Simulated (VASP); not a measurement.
# BiPd3 (Pm-3m) in VASP: a series of runs, part 2 of 2

VASP 6.6.1. The steps go on from the part before.

### 3 Relaxation of cell and atoms, PBEsol

This run uses another cell than the first one, of 22.63 Å³/atom.

File INCAR:

```
SYSTEM = BiPd3
PREC = Accurate
ENCUT = 500
EDIFF = 1E-7
ISMEAR = -1
SIGMA = 0.05
LREAL = .FALSE.
LASPH = .TRUE.
NELM = 120
ALGO = Normal
ISIF = 3
LWAVE = .FALSE.
LCHARG = .FALSE.
GGA = PS
IBRION = 2
NSW = 60
EDIFFG = -0.03
GGA_COMPAT = .FALSE.
NELMIN = 4
```

File KPOINTS:

```
Automatic mesh
0
G
  4 4 4
  0 0 0
```

File POSCAR:

```
BiPd3
1.0
    4.4900000000      0.0000000000      0.0000000000
    0.0000000000      4.4900000000      0.0000000000
    0.0000000000      0.0000000000      4.4900000000
Bi Pd
1 3
Direct
    0.0000000000      0.0000000000      0.0000000000
    0.5000000000      0.0000000000      0.0000000000
    0.0000000000      0.0000000000      0.5000000000
    0.0000000000      0.5000000000      0.0000000000
```

Potentials or basis: VASP PAW PBE potentials, release 64 (Bi_d, Pd).

Launch:

```sh
$ cat potpaw_PBE.64/Bi_d/POTCAR potpaw_PBE.64/Pd/POTCAR > POTCAR
$ mpirun -np 1 vasp_std > vasp.out
```

OUTCAR:

```text
SYSTEM = BiPd3
   PREC = Accurate
   ENCUT = 500
   EDIFF = 1E-7
   ISMEAR = -1
   LREAL = .FALSE.
   LASPH = .TRUE.
   NELM = 120
   ISIF = 3
   GGA = PS
   IBRION = 2
   NSW = 60
   EDIFFG = -0.03
   NELMIN = 4

 ion  position               nearest neighbor table
   1  0.000  0.000  0.000-   2 2.25   3 2.25   4 2.25   3 2.25   4 2.25   2 2.25
   2  0.500  0.000  0.000-   1 2.25   1 2.25   4 3.17   3 3.17   4 3.17   3 3.17   3 3.17   4 3.17
                             3 3.17   4 3.17
   3  0.000  0.000  0.500-   1 2.25   1 2.25   4 3.17   2 3.17   2 3.17   4 3.17   4 3.17   4 3.17
                             2 3.17   2 3.17
   4  0.000  0.500  0.000-   1 2.25   1 2.25   3 3.17   3 3.17   2 3.17   2 3.17   3 3.17   3 3.17
                             2 3.17   2 3.17

  LATTYP: Found a simple cubic cell.
 ALAT       =     4.4900000000

  Lattice vectors:

 A1 = (   4.4900000000,   0.0000000000,   0.0000000000)
 A2 = (   0.0000000000,   4.4900000000,   0.0000000000)
 A3 = (   0.0000000000,   0.0000000000,   4.4900000000)

Analysis of symmetry for initial positions (statically):
=====================================================================
 Subroutine PRICEL returns:
 Original cell was already a primitive cell.

 Routine SETGRP: Setting up the symmetry group for a
 simple cubic supercell.

 Subroutine GETGRP returns: Found 48 space group operations
 (whereof 48 operations were pure point group operations)
 out of a pool of 48 trial point group operations.

The static configuration has the point symmetry O_h .

Analysis of symmetry for dynamics (positions and initial velocities):
=====================================================================
 Subroutine PRICEL returns:
 Original cell was already a primitive cell.

 Routine SETGRP: Setting up the symmetry group for a
 simple cubic supercell.

 Subroutine GETGRP returns: Found 48 space group operations
 (whereof 48 operations were pure point group operations)
 out of a pool of 48 trial point group operations.

The dynamic configuration has the point symmetry O_h .

 Subroutine INISYM returns: Found 48 space group operations
[... 78 lines left out ...]
   ISTART =      0    job   : 0-new  1-cont  2-samecut
   ICHARG =      2    charge: 1-file 2-atom 10-const
   ISPIN  =      1    spin polarized calculation?
   LNONCOLLINEAR =      F non collinear calculations
   LSORBIT =      F    spin-orbit coupling
   LASPH  =      T    aspherical Exc in radial PAW
   ENCUT  =  500.0 eV  36.75 Ry    6.06 a.u.   8.19  8.19  8.19*2*pi/ulx,y,z
   NELM   =    120;   NELMIN=  4; NELMDL= -5     # of ELM steps
   EDIFF  = 0.1E-06   stopping-criterion for ELM
   LREAL  =      F    real-space projection
   EDIFFG = -.3E-01   stopping-criterion for IOM
   NSW    =     60    number of steps for IOM
   IBRION =      2    ionic relax: 0-MD 1-quasi-New 2-CG
   NFREE  =      1    steps in history (QN), initial steepest desc. (CG)
   ISIF   =      3    stress and relaxation
   ISYM   =      2    0-nonsym 1-usesym 2-fastsym
   POTIM  = 0.5000    time-step for ionic-motion
   TEBEG  =    0.0;   TEEND  =   0.0 temperature during run
   PSTRESS=    0.0 pullay stress
   NELECT =      45.0000    total number of electrons
   NUPDOWN=      -1.0000    fix difference up-down
   EMIN   =  10.00;   EMAX   =-10.00  energy-range for DOS
   EFERMI =   0.00;   METHOD = LEGACY
   ISMEAR =    -1;   SIGMA  =   0.05  broadening in eV -4-tet -1-fermi 0-gaus
   EFERMI_NEDOS =   21; number of points for ismear=-14 and -15
   IALGO  =     38    algorithm
   IMIX   =      4    mixing-type and parameters
     AMIX     =   0.40;   BMIX     =  1.00
     AMIX_MAG =   1.60;   BMIX_MAG =  1.00
  volume/ion in A,a.u.               =      22.63       152.71
  Fermi-wavevector in a.u.,A,eV,Ry     =   1.296879  2.450745 22.883559  1.681894
  Thomas-Fermi vector in A             =   2.428307
   LORBIT       =      0    0 simple, 1 ext, 2 COOP (PROOUT), +10 PAW based schemes
   GGA     = PS    functional components
   LHFCALC =     F    Hartree Fock is set to
   AEXX    =    0.0000 exact exchange contribution
   IVDW    =     0    specifies the selected vdW correction
   LEPSILON=     F    determine dielectric tensor
   LRPA    =     F    only Hartree local field effects (RPA)
 conjugate gradient relaxation of ions
 non-spin polarized calculation
  energy-cutoff  :      500.00
  volume of cell :       90.52
 maximum number of plane-waves:      2325
 NGX is ok and might be reduce to    36
   NGX = 17   NGY = 17   NGZ = 17

--------------------------------------- Ionic step        1  -------------------------------------------

 number of electron      45.0000004 magnetization

 Free energy of the ion-electron system (eV)
  ---------------------------------------------------
  ext. energy  EPLUGINS =         0.00000000
  ---------------------------------------------------
  free energy    TOTEN  =       -12.93987083 eV

  energy without entropy =      -12.90401959  energy(sigma->0) =      -12.92194521

 E-fermi :   6.1692     XC(G=0): -10.5291

 val. band max:        6.1639572528   @ k =   0.5000   0.2500   0.2500
 cond. band min:       6.2170649072   @ k =   0.5000   0.2500   0.0000
 fundamental gap:      0.0531076544
 Fermi energy:         6.1692102701
[... 756 lines left out ...]
--------------------------------------- Ionic step        5  -------------------------------------------

 number of electron      44.9999985 magnetization

 Free energy of the ion-electron system (eV)
  ---------------------------------------------------
  ext. energy  EPLUGINS =         0.00000000
  ---------------------------------------------------
  free energy    TOTEN  =       -17.37570412 eV

  energy without entropy =      -17.33447048  energy(sigma->0) =      -17.35508730

 E-fermi :   2.4299     XC(G=0):  -8.6758

 val. band max:        2.4190484536   @ k =   0.5000   0.2500   0.0000
 cond. band min:       2.4360898235   @ k =   0.5000   0.2500   0.2500
 fundamental gap:      0.0170413699
 Fermi energy:         2.4298837131
[... 329 lines left out ...]
  FREE ENERGIE OF THE ION-ELECTRON SYSTEM (eV)
  ---------------------------------------------------
  free  energy   TOTEN  =       -17.3757041223 eV

  energy  without entropy=      -17.3344704816  energy(sigma->0) =      -17.35508730

 reached required accuracy - stopping structural energy minimisation
```

CONTCAR:

```text
BiPd3
   1.00000000000000
     5.0835571002337447   -0.0000000000000000   -0.0000000000000000
    -0.0000000000000000    5.0835571002337447   -0.0000000000000000
     0.0000000000000000   -0.0000000000000000    5.0835571002337447
  Bi              Pd
     1     3
Direct
     0.0000000000000000    0.0000000000000000    0.0000000000000000
     0.5000000000000000    0.0000000000000000    0.0000000000000000
     0.0000000000000000    0.0000000000000000    0.5000000000000000
     0.0000000000000000    0.5000000000000000    0.0000000000000000

  0.00000000E+00  0.00000000E+00  0.00000000E+00
  0.00000000E+00  0.00000000E+00  0.00000000E+00
  0.00000000E+00  0.00000000E+00  0.00000000E+00
  0.00000000E+00  0.00000000E+00  0.00000000E+00
```

Run time: 2 min. Hardware: 1 thread of Intel Xeon (Emerald Rapids), shared host; peak memory 0.21 GiB.

Results:

```
Free energy                           : -17.3757 eV
Relaxed volume                        : 32.84 Å³/atom
Relaxed cell                          : a = 5.084 Å, b = 5.084 Å, c = 5.084 Å, α = 90.00°, β = 90.00°, γ = 90.00°
Space group after relaxing (to 0.1 Å) : Pm-3m (No. 221)
Energy gained by relaxing             : 1109.0 meV/atom
Ionic steps                           : 5
Pressure after relaxing               : 0.0 GPa
Band gap on the k mesh                : zero (an odd number of electrons rules out a gap without spin polarisation)
```

The path:
```
step  energy change (eV)  largest force (eV/Å)  pressure (GPa)  volume (Å³)
   1              0.0000                0.0000           50.04        90.52
   2             -1.2465                0.0000           -6.59       218.27
   3             -4.4107                0.0000           -1.68       136.07
   4             -4.4302                0.0000           -0.82       133.59
   5             -4.4358                0.0000            0.03       131.37
```

Final structure:
```yaml
crystal:
  lattice:
    - [5.08356, 0.00000, 0.00000]
    - [0.00000, 5.08356, 0.00000]
    - [0.00000, 0.00000, 5.08356]
  atoms:
    - { symbol: Bi, position: [0.00000, 0.00000, 0.00000] }
    - { symbol: Pd, position: [0.50000, 0.00000, 0.00000] }
    - { symbol: Pd, position: [0.00000, 0.00000, 0.50000] }
    - { symbol: Pd, position: [0.00000, 0.50000, 0.00000] }
```

Caveat: the volume moved by over 15 % at a fixed basis, so the end points are rough; the PAW data sets were made with another functional, which shifts forces and pressure a little; spin-orbit coupling is left out, which moves the levels of the heavy elements.

### 4 Single point, PBEsol

This run uses another cell than the first one, of 32.93 Å³/atom.

File INCAR:

```
SYSTEM = BiPd3
  PREC = Accurate
  ENCUT = 500
  EDIFF = 1E-6
  ISMEAR = -1
  SIGMA = 0.05
  LREAL = .False.
  LASPH = .True.
  NELM = 120
  ALGO = Normal
  ISIF = 2
  LWAVE = .False.
  LCHARG = .False.
  GGA = PS
  NBANDS = 30
  GGA_COMPAT = .False.
```

File KPOINTS:

```
regular mesh
0
Gamma
  4 4 4
  0 0 0
```

File POSCAR:

```
BiPd3
1.0
    5.0882095125      0.0000000000      0.0000000000
    0.0000000000      5.0882095125      0.0000000000
    0.0000000000      0.0000000000      5.0882095125
Bi Pd
1 3
Direct
    0.0000000000      0.0000000000      0.0000000000
    0.5000000000      0.0000000000      0.0000000000
    0.0000000000      0.0000000000      0.5000000000
    0.0000000000      0.5000000000      0.0000000000
```

Launch:

```sh
$ cat potpaw_PBE.64/Bi_d/POTCAR potpaw_PBE.64/Pd/POTCAR > POTCAR
$ mpirun -np 1 vasp_std > vasp.out
```

Wall time 35 s (1 thread of Intel Xeon 8481C, shared host); peak memory 0.25 GiB.

The run converged. Its results:

* Free energy: -17.3997 eV
* Pressure: 0.1 GPa
* Band gap on the k mesh: zero (an odd number of electrons rules out a gap without spin polarisation)

Levels at points of the mesh, in eV from the Fermi level:
| k point | band 19 | band 20 | band 21 | band 22 | band 23 | band 24 | band 25 | band 26 |
| --- | --- | --- | --- | --- | --- | --- | --- | --- |
| (0.00, 0.00, 0.00) | -1.22 | -1.22 | -1.06 | -1.06 | -1.06 | -0.65 | 2.79 | 3.51 |
| (0.50, 0.00, 0.00) | -1.11 | -1.09 | -1.09 | -0.92 | 0.29 | 0.29 | 2.72 | 3.73 |
| (0.50, 0.50, 0.00) | -1.23 | -1.11 | -0.89 | -0.07 | -0.07 | 1.31 | 2.16 | 3.07 |
| (0.50, 0.50, 0.50) | -0.88 | -0.88 | -0.88 | 0.79 | 0.79 | 0.79 | 2.43 | 2.43 |

Caveat: the PAW data sets were made with another functional, which shifts forces and pressure a little; spin-orbit coupling is left out, which moves the levels of the heavy elements.

### 5 Single point, PBEsol

This run uses another cell than the first one, of 32.93 Å³/atom.

File INCAR:

```
PREC = Accurate ; ENCUT = 500
EDIFF = 1E-6 ; ISMEAR = -1
SIGMA = 0.05 ; LREAL = False
LASPH = True ; NELM = 120
ALGO = Normal ; ISIF = 2
LWAVE = False ; LCHARG = False
GGA = PS ; NBANDS = 30
GGA_COMPAT = False
```

File KPOINTS:

```
regular mesh
0
Gamma
  4 4 4
```

POSCAR is that of step 4.

Launch:

```sh
$ cat potpaw_PBE.64/Bi_d/POTCAR potpaw_PBE.64/Pd/POTCAR > POTCAR
$ mpirun -np 1 vasp_std > vasp.out
```

Wall time 34 s (1 thread of Intel Xeon 8481C, shared host); peak memory 0.25 GiB.

It converged, with:

```yaml
Free_energy: -17.3997 eV
Pressure: 0.1 GPa
Band_gap_on_the_k_mesh: zero (an odd number of electrons rules out a gap without spin polarisation)
```

Levels at points of the mesh, in eV from the Fermi level:
```
           k point  band 19  band 20  band 21  band 22  band 23  band 24  band 25  band 26
(0.00, 0.00, 0.00)    -1.22    -1.22    -1.06    -1.06    -1.06    -0.65     2.79     3.51
(0.50, 0.00, 0.00)    -1.11    -1.09    -1.09    -0.92     0.29     0.29     2.72     3.73
(0.50, 0.50, 0.00)    -1.23    -1.11    -0.89    -0.07    -0.07     1.31     2.16     3.07
(0.50, 0.50, 0.50)    -0.88    -0.88    -0.88     0.79     0.79     0.79     2.43     2.43
```

Caveat: the PAW data sets were made with another functional, which shifts forces and pressure a little; spin-orbit coupling is left out, which moves the levels of the heavy elements.

### 6 Overview

| task | cell | gap on the mesh (eV) | pressure (GPa) |
| --- | --- | --- | --- |
| relaxation of cell and atoms | relaxed from a = 4.065 Å, 4 atoms, atomic positions A | none | 0.1 |
| relaxation of cell and atoms | relaxed from a = 4.490 Å, 4 atoms, atomic positions B | none | 0.0 |
| single point | a = 5.088 Å, 4 atoms, atomic positions B | none | 0.1 |

Alike in all rows: level PBEsol; potentials or basis VASP PAW PBE potentials, release 64 (Bi_d, Pd); no spin polarisation; k mesh 4 × 4 × 4; cutoff (eV) 500; smearing fermi-dirac 0.05 eV.

Caveats: some runs use coarse meshes; the PAW data sets were made with another functional, which shifts forces and pressure a little; spin-orbit coupling is left out, which moves the levels of the heavy elements; the relaxation stopped at its first step, so nothing moved (at least some runs); the volume moved by over 15 % at a fixed basis, so the end points are rough (at least some runs).

Absolute energies hang on the potentials; compare differences alone.

The gap in the log of VASP goes by the Fermi energy; the results here count the filled bands.